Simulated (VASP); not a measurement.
```
MgF2
1.0
    4.55096     0.00000     0.00000
    0.00000     4.55096     0.00000
    0.00000     0.00000     3.01225
Mg F
2 4
Direct
  0.00000   0.00000   0.00000
  0.50000   0.50000   0.50000
  0.30267   0.30267   0.00000
  0.80267   0.19733   0.50000
  0.19733   0.80267   0.50000
  0.69733   0.69733   0.00000
```

Method: PBEsol GGA, VASP's PBE PAW potentials (set 64) (plane waves; VASP). Run with 620 eV cut-off, 5×5×7 Γ-centred mesh, Gaussian smearing of 0.050 eV, potentials Mg F.

Energy and stress use the plane-wave basis of the starting cell.

Task: The ions, cell shape and volume at an external pressure of 10.0 GPa are relaxed. Which structure does the run end with?

Result: 
```
MgF2
1.0
    4.49017     0.00000     0.00000
    0.00000     4.49017     0.00000
    0.00000     0.00000     2.98099
Mg F
2 4
Direct
  0.00000   0.00000   0.00000
  0.50000   0.50000   0.50000
  0.30212   0.30212   0.00000
  0.80212   0.19788   0.50000
  0.19788   0.80212   0.50000
  0.69788   0.69788   0.00000
```
Space group P4_2/mnm (136), at a tolerance of 0.03 Å.

Task: How do energy and volume change from the first to the last step?

Result: The energy (σ→0) changes by +17.6 meV/atom and the volume by -3.7 %, in 4 ionic steps.

```tsv
step	E(σ→0) (eV)	max force (eV/Å)	pressure (GPa)	volume (Å³)
1	-32.5582	0.017	5.01	62.39
2	-32.4118	0.075	11.54	59.51
3	-32.4532	0.062	10.02	60.13
4	-32.4524	0.007	10.01	60.10
```

The compound is MgF2 in the rutile structure. This run relaxes it under an external pressure of 10 GPa. Symmetry was kept, so distortions that lower it aren't found.
